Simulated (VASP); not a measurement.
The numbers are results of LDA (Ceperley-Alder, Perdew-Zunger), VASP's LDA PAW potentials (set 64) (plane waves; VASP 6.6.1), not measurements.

A VASP calculation is set up with these files.

**INCAR**
```
SYSTEM = C
PREC = Accurate
ENCUT = 520
EDIFF = 1E-7
NELM = 100
ALGO = Normal
LREAL = .FALSE.
LASPH = .TRUE.
ISMEAR = 0
SIGMA = 0.05
LWAVE = .FALSE.
LCHARG = .FALSE.
IBRION = 6
NFREE = 2
POTIM = 0.015
NSW = 1
ISIF = 2
LPHON_DISPERSION = .TRUE.
```

File POSCAR:
```
C
1
    0.0000000000     5.3388793452     5.3388793452
    5.3388793452     0.0000000000     5.3388793452
    5.3388793452     5.3388793452     0.0000000000
C
54
Direct
  0.0000000000   0.0000000000   0.0000000000
  0.0000000000   0.0000000000   0.3333333333
  0.0000000000   0.0000000000   0.6666666667
  0.0000000000   0.3333333333   0.0000000000
  0.0000000000   0.3333333333   0.3333333333
  0.0000000000   0.3333333333   0.6666666667
  0.0000000000   0.6666666667   0.0000000000
  0.0000000000   0.6666666667   0.3333333333
  0.0000000000   0.6666666667   0.6666666667
  0.3333333333   0.0000000000   0.0000000000
  0.3333333333   0.0000000000   0.3333333333
  0.3333333333   0.0000000000   0.6666666667
  0.3333333333   0.3333333333   0.0000000000
  0.3333333333   0.3333333333   0.3333333333
  0.3333333333   0.3333333333   0.6666666667
  0.3333333333   0.6666666667   0.0000000000
  0.3333333333   0.6666666667   0.3333333333
  0.3333333333   0.6666666667   0.6666666667
  0.6666666667   0.0000000000   0.0000000000
  0.6666666667   0.0000000000   0.3333333333
  0.6666666667   0.0000000000   0.6666666667
  0.6666666667   0.3333333333   0.0000000000
  0.6666666667   0.3333333333   0.3333333333
  0.6666666667   0.3333333333   0.6666666667
  0.6666666667   0.6666666667   0.0000000000
  0.6666666667   0.6666666667   0.3333333333
  0.6666666667   0.6666666667   0.6666666667
  0.0833333333   0.0833333333   0.0833333333
  0.0833333333   0.0833333333   0.4166666667
  0.0833333333   0.0833333333   0.7500000000
  0.0833333333   0.4166666667   0.0833333333
  0.0833333333   0.4166666667   0.4166666667
  0.0833333333   0.4166666667   0.7500000000
  0.0833333333   0.7500000000   0.0833333333
  0.0833333333   0.7500000000   0.4166666667
  0.0833333333   0.7500000000   0.7500000000
  0.4166666667   0.0833333333   0.0833333333
  0.4166666667   0.0833333333   0.4166666667
  0.4166666667   0.0833333333   0.7500000000
  0.4166666667   0.4166666667   0.0833333333
  0.4166666667   0.4166666667   0.4166666667
  0.4166666667   0.4166666667   0.7500000000
  0.4166666667   0.7500000000   0.0833333333
  0.4166666667   0.7500000000   0.4166666667
  0.4166666667   0.7500000000   0.7500000000
  0.7500000000   0.0833333333   0.0833333333
  0.7500000000   0.0833333333   0.4166666667
  0.7500000000   0.0833333333   0.7500000000
  0.7500000000   0.4166666667   0.0833333333
  0.7500000000   0.4166666667   0.4166666667
  0.7500000000   0.4166666667   0.7500000000
  0.7500000000   0.7500000000   0.0833333333
  0.7500000000   0.7500000000   0.4166666667
  0.7500000000   0.7500000000   0.7500000000
```

KPOINTS:
```
Automatic mesh
0
Gamma
4 4 4
0 0 0
```

**QPOINTS**
```
k-points along high-symmetry lines
13
Line-mode
Cartesian
  0.000000   0.000000   0.000000 ! GAMMA
  0.000000   0.280958   0.000000 ! X

  0.000000   0.280958   0.000000 ! X
  0.070239   0.280958   0.070239 ! U

  0.210718   0.210718  -0.000000 ! K
  0.000000   0.000000   0.000000 ! GAMMA

  0.000000   0.000000   0.000000 ! GAMMA
  0.140479   0.140479   0.140479 ! L

  0.140479   0.140479   0.140479 ! L
  0.140479   0.280958  -0.000000 ! W

  0.140479   0.280958  -0.000000 ! W
  0.000000   0.280958   0.000000 ! X
```

POTCAR, in this order: C (LDA.64 set). Program: vasp_std.

What VASP printed:

OUTCAR:
```
 ion  position               nearest neighbor table
   1  0.000  0.000  0.000-  28 1.54  30 1.54  34 1.54  46 1.54
   2  0.000  0.000  0.333-  28 1.54  29 1.54  35 1.54  47 1.54
   3  0.000  0.000  0.667-  30 1.54  29 1.54  36 1.54  48 1.54
   4  0.000  0.333  0.000-  28 1.54  31 1.54  33 1.54  49 1.54
   5  0.000  0.333  0.333-  29 1.54  31 1.54  50 1.54  32 1.54
   6  0.000  0.333  0.667-  30 1.54  32 1.54  33 1.54  51 1.54
   7  0.000  0.667  0.000-  34 1.54  31 1.54  36 1.54  52 1.54
   8  0.000  0.667  0.333-  32 1.54  34 1.54  35 1.54  53 1.54
   9  0.000  0.667  0.667-  36 1.54  35 1.54  33 1.54  54 1.54
  10  0.333  0.000  0.000-  28 1.54  37 1.54  39 1.54  43 1.54
  11  0.333  0.000  0.333-  29 1.54  37 1.54  44 1.54  38 1.54
  12  0.333  0.000  0.667-  30 1.54  38 1.54  39 1.54  45 1.54
  13  0.333  0.333  0.000-  31 1.54  37 1.54  42 1.54  40 1.54
  14  0.333  0.333  0.333-  32 1.54  38 1.54  40 1.54  41 1.54
  15  0.333  0.333  0.667-  33 1.54  39 1.54  41 1.54  42 1.54
  16  0.333  0.667  0.000-  34 1.54  40 1.54  43 1.54  45 1.54
  17  0.333  0.667  0.333-  35 1.54  41 1.54  43 1.54  44 1.54
  18  0.333  0.667  0.667-  36 1.54  42 1.54  44 1.54  45 1.54
  19  0.667  0.000  0.000-  46 1.54  37 1.54  48 1.54  52 1.54
  20  0.667  0.000  0.333-  38 1.54  46 1.54  47 1.54  53 1.54
  21  0.667  0.000  0.667-  48 1.54  47 1.54  39 1.54  54 1.54
  22  0.667  0.333  0.000-  40 1.54  46 1.54  49 1.54  51 1.54
  23  0.667  0.333  0.333-  41 1.54  47 1.54  49 1.54  50 1.54
  24  0.667  0.333  0.667-  42 1.54  48 1.54  50 1.54  51 1.54
  25  0.667  0.667  0.000-  52 1.54  49 1.54  43 1.54  54 1.54
  26  0.667  0.667  0.333-  44 1.54  50 1.54  52 1.54  53 1.54
  27  0.667  0.667  0.667-  54 1.54  51 1.54  53 1.54  45 1.54
  28  0.083  0.083  0.083-   1 1.54   2 1.54   4 1.54  10 1.54
  29  0.083  0.083  0.417-   2 1.54   3 1.54   5 1.54  11 1.54
  30  0.083  0.083  0.750-   3 1.54   1 1.54   6 1.54  12 1.54
  31  0.083  0.417  0.083-   4 1.54   5 1.54   7 1.54  13 1.54
  32  0.083  0.417  0.417-   6 1.54   8 1.54  14 1.54   5 1.54
  33  0.083  0.417  0.750-   4 1.54   6 1.54   9 1.54  15 1.54
  34  0.083  0.750  0.083-   7 1.54   1 1.54   8 1.54  16 1.54
  35  0.083  0.750  0.417-   2 1.54   8 1.54   9 1.54  17 1.54
  36  0.083  0.750  0.750-   9 1.54   7 1.54   3 1.54  18 1.54
  37  0.417  0.083  0.083-  10 1.54  11 1.54  13 1.54  19 1.54
  38  0.417  0.083  0.417-  12 1.54  14 1.54  20 1.54  11 1.54
  39  0.417  0.083  0.750-  10 1.54  12 1.54  15 1.54  21 1.54
  40  0.417  0.417  0.083-  14 1.54  16 1.54  22 1.54  13 1.54
  41  0.417  0.417  0.417-  15 1.54  17 1.54  23 1.54  14 1.54
  42  0.417  0.417  0.750-  13 1.54  18 1.54  24 1.54  15 1.54
  43  0.417  0.750  0.083-  10 1.54  16 1.54  17 1.54  25 1.54
  44  0.417  0.750  0.417-  11 1.54  18 1.54  26 1.54  17 1.54
  45  0.417  0.750  0.750-  12 1.54  16 1.54  18 1.54  27 1.54
  46  0.750  0.083  0.083-  19 1.54   1 1.54  20 1.54  22 1.54
  47  0.750  0.083  0.417-   2 1.54  20 1.54  21 1.54  23 1.54
  48  0.750  0.083  0.750-  21 1.54  19 1.54   3 1.54  24 1.54
  49  0.750  0.417  0.083-   4 1.54  22 1.54  23 1.54  25 1.54
  50  0.750  0.417  0.417-   5 1.54  24 1.54  26 1.54  23 1.54
  51  0.750  0.417  0.750-   6 1.54  22 1.54  24 1.54  27 1.54
  52  0.750  0.750  0.083-  25 1.54  19 1.54   7 1.54  26 1.54
  53  0.750  0.750  0.417-   8 1.54  20 1.54  26 1.54  27 1.54
  54  0.750  0.750  0.750-  27 1.54  21 1.54  25 1.54   9 1.54
  LATTYP: Found a face centered cubic cell.
 ALAT       =    10.6777586904
 Subroutine PRICEL returns following result:
  LATTYP: Found a face centered cubic cell.
 ALAT       =     3.5592528964
 Subroutine GETGRP returns: Found 48 space group operations
The static configuration has the point symmetry T_d .
 The point group associated with its full space group is O_h .
The dynamic configuration has the point symmetry T_d .
 Subroutine INISYM returns: Found 48 space group operations
 Subroutine IBZKPT returns following result:
 Found      8 irreducible k-points:

 Following reciprocal coordinates:
            Coordinates               Weight
  0.000000  0.000000  0.000000      1.000000
  0.250000  0.000000  0.000000      8.000000
  0.500000  0.000000  0.000000      4.000000
  0.250000  0.250000  0.000000      6.000000
  0.500000  0.250000  0.000000     24.000000
...
```

File OSZICAR:
```
       N       E                     dE             d eps       ncg     rms          rms(c)
DAV:   1     0.672559117987E+03    0.67256E+03   -0.11687E+05  2176   0.156E+03
DAV:   2    -0.511490266523E+03   -0.11840E+04   -0.11434E+04  2696   0.297E+02
DAV:   3    -0.567329152743E+03   -0.55839E+02   -0.55462E+02  2616   0.636E+01
DAV:   4    -0.568471249492E+03   -0.11421E+01   -0.11379E+01  2696   0.936E+00
DAV:   5    -0.568501676482E+03   -0.30427E-01   -0.30387E-01  2648   0.145E+00    0.298E+01
DAV:   6    -0.552174712640E+03    0.16327E+02   -0.12247E+01  2448   0.862E+00    0.173E+01
DAV:   7    -0.546485190756E+03    0.56895E+01   -0.14607E+01  2368   0.944E+00    0.365E+00
DAV:   8    -0.546473304292E+03    0.11886E-01   -0.35003E-01  2592   0.157E+00    0.160E-01
DAV:   9    -0.546473184555E+03    0.11974E-03   -0.74235E-03  2560   0.238E-01    0.654E-02
DAV:  10    -0.546473302991E+03   -0.11844E-03   -0.43364E-04  2576   0.537E-02    0.344E-02
DAV:  11    -0.546473264521E+03    0.38470E-04   -0.10825E-04  2520   0.260E-02    0.184E-03
DAV:  12    -0.546473264670E+03   -0.14881E-06   -0.24373E-06  2832   0.402E-03    0.154E-03
DAV:  13    -0.546473264645E+03    0.24960E-07   -0.20582E-08  1656   0.483E-04
   1 F= -.54647326E+03 E0= -.54647326E+03  d E =-.199045E-16
 Found     1 degrees of freedom:
       N       E                     dE             d eps       ncg     rms          rms(c)
DAV:   1    -0.546467943546E+03    0.53211E-02   -0.51340E-01  5224   0.211E+00    0.139E-01
DAV:   2    -0.546468404496E+03   -0.46095E-03   -0.78388E-03  5984   0.251E-01    0.875E-02
DAV:   3    -0.546468266637E+03    0.13786E-03   -0.46332E-04  5888   0.704E-02    0.327E-02
DAV:   4    -0.546468262380E+03    0.42576E-05   -0.11082E-04  5912   0.285E-02    0.153E-02
DAV:   5    -0.546468261443E+03    0.93634E-06   -0.79119E-06  5920   0.829E-03    0.502E-03
DAV:   6    -0.546468261195E+03    0.24847E-06   -0.19079E-06  5968   0.440E-03    0.190E-03
DAV:   7    -0.546468261204E+03   -0.93441E-08   -0.18198E-07  3968   0.118E-03
   2 F= -.54646826E+03 E0= -.54646826E+03  d E =-.428829E-15
       N       E                     dE             d eps       ncg     rms          rms(c)
DAV:   1    -0.546467781513E+03    0.47968E-03   -0.15572E+00  5040   0.358E+00    0.278E-01
DAV:   2    -0.546468779667E+03   -0.99815E-03   -0.24171E-02  6016   0.437E-01    0.169E-01
DAV:   3    -0.546468268896E+03    0.51077E-03   -0.21131E-03  5864   0.148E-01    0.518E-02
DAV:   4    -0.546468264626E+03    0.42700E-05   -0.45071E-04  5888   0.580E-02    0.306E-02
DAV:   5    -0.546468262096E+03    0.25302E-05   -0.41306E-05  5944   0.180E-02    0.901E-03
DAV:   6    -0.546468261210E+03    0.88589E-06   -0.65571E-06  5864   0.787E-03    0.413E-03
DAV:   7    -0.546468261214E+03   -0.39272E-08   -0.54998E-07  5784   0.196E-03
   3 F= -.54646826E+03 E0= -.54646826E+03  d E =-.379655E-15
```

File OUTCAR:
```
------------------------ aborting loop because EDIFF is reached ----------------------------------------
  FORCE on cell =-STRESS in cart. coord.  units (eV):
  Direction    XX          YY          ZZ          XY          YZ          ZX
  --------------------------------------------------------------------------------------
  Total      -16.9780871    -16.9719050    -16.9719050      0.0000000     -0.0471390     -0.0000000
  in kB      -89.3756111    -89.3430676    -89.3430676      0.0000000     -0.2481480     -0.0000000
  external PRESSURE =     -89.3539154 kB  Pullay stress =       0.0000000 kB
  volume of cell :      304.35
      direct lattice vectors                 reciprocal lattice vectors
     0.000000000  5.338879345  5.338879345    -0.093652613  0.093652613  0.093652613
     5.338879345  0.000000000  5.338879345     0.093652613 -0.093652613  0.093652613
     5.338879345  5.338879345  0.000000000     0.093652613  0.093652613 -0.093652613
 POSITION                                       TOTAL-FORCE (eV/Angst)
 -----------------------------------------------------------------------------------
     -0.01500      0.00000      0.00000         0.667481     -0.000000     -0.000000
      1.77963      1.77963      0.00000        -0.023278     -0.024636     -0.009861
      3.55925      3.55925      0.00000        -0.023858     -0.025345      0.009972
      1.77963      0.00000      1.77963        -0.023278     -0.009861     -0.024636
      3.55925      1.77963      1.77963        -0.000856     -0.000586     -0.000586
      5.33888      3.55925      1.77963         0.022926      0.010016     -0.010016
      3.55925      0.00000      3.55925        -0.023858      0.009972     -0.025345
      5.33888      1.77963      3.55925         0.022926     -0.010016      0.010016
      7.11851      3.55925      3.55925        -0.000873     -0.000547     -0.000547
      0.00000      1.77963      1.77963         0.022699      0.009799      0.009799
      1.77963      3.55925      1.77963        -0.000869     -0.000539      0.000539
      3.55925      5.33888      1.77963        -0.023858     -0.009972      0.025345
      1.77963      1.77963      3.55925        -0.000869      0.000539     -0.000539
      3.55925      3.55925      3.55925        -0.000856      0.000586      0.000586
      5.33888      5.33888      3.55925        -0.000971     -0.000004      0.000054
      3.55925      1.77963      5.33888        -0.023858      0.025345     -0.009972
      5.33888      3.55925      5.33888        -0.000971      0.000054     -0.000004
      7.11851      5.33888      5.33888        -0.001803      0.000000      0.000000
      0.00000      3.55925      3.55925         0.022699     -0.009799     -0.009799
      1.77963      5.33888      3.55925        -0.023278      0.009861      0.024636
      3.55925      7.11851      3.55925        -0.000861     -0.000583      0.000583
      1.77963      3.55925      5.33888        -0.023278      0.024636      0.009861
      3.55925      5.33888      5.33888        -0.001682      0.000000      0.000000
      5.33888      7.11851      5.33888        -0.000971     -0.000054      0.000004
      3.55925      3.55925      7.11851        -0.000861      0.000583     -0.000583
      5.33888      5.33888      7.11851        -0.000971      0.000004     -0.000054
      7.11851      7.11851      7.11851        -0.000873      0.000547      0.000547
      0.88981      0.88981      0.88981        -0.136871     -0.030542     -0.030542
      2.66944      2.66944      0.88981        -0.002074     -0.002442      0.000047
      4.44907      4.44907      0.88981        -0.141416     -0.034960      0.034960
      2.66944      0.88981      2.66944        -0.002074      0.000047     -0.002442
      4.44907      2.66944      2.66944        -0.009640      0.000000      0.000000
      6.22869      4.44907      2.66944         0.002470      0.000284      0.001432
      4.44907      0.88981      4.44907        -0.141416      0.034960     -0.034960
      6.22869      2.66944      4.44907         0.002470      0.001432      0.000284
      8.00832      4.44907      4.44907         0.000915      0.001494      0.001494
      0.88981      2.66944      2.66944        -0.009359      0.000000      0.000000
      2.66944      4.44907      2.66944        -0.002074     -0.000047      0.002442
      4.44907      6.22869      2.66944         0.002669      0.000141     -0.001455
      2.66944      2.66944      4.44907        -0.002074      0.002442     -0.000047
      4.44907      4.44907      4.44907         0.000687      0.000242      0.000242
      6.22869      6.22869      4.44907         0.000726      0.000279     -0.000279
      4.44907      2.66944      6.22869         0.002669     -0.001455      0.000141
      6.22869      4.44907      6.22869         0.000726     -0.000279      0.000279
      8.00832      6.22869      6.22869         0.000915     -0.001494     -0.001494
      0.88981      4.44907      4.44907        -0.136871      0.030542      0.030542
      2.66944      6.22869      4.44907         0.001003      0.001392     -0.001392
      4.44907      8.00832      4.44907         0.002669      0.001455     -0.000141
      2.66944      4.44907      6.22869         0.001003     -0.001392      0.001392
      4.44907      6.22869      6.22869         0.000687     -0.000242     -0.000242
      6.22869      8.00832      6.22869         0.002470     -0.001432     -0.000284
      4.44907      4.44907      8.00832         0.002669     -0.000141      0.001455
      6.22869      6.22869      8.00832         0.002470     -0.000284     -0.001432
      8.00832      8.00832      8.00832         0.000747      0.000000      0.000000
 -----------------------------------------------------------------------------------
    total drift:                               -0.000115     -0.000000     -0.000000
  FREE ENERGIE OF THE ION-ELECTRON SYSTEM (eV)
  ---------------------------------------------------
  free  energy   TOTEN  =      -546.4682612141 eV

  energy  without entropy=     -546.4682612141  energy(sigma->0) =     -546.46826121
```
(Selected blocks of OUTCAR.)

The cell is a 3×3×3 supercell, built from C (diamond) stretched to 1.02 times its relaxed volume, hence the negative pressure.
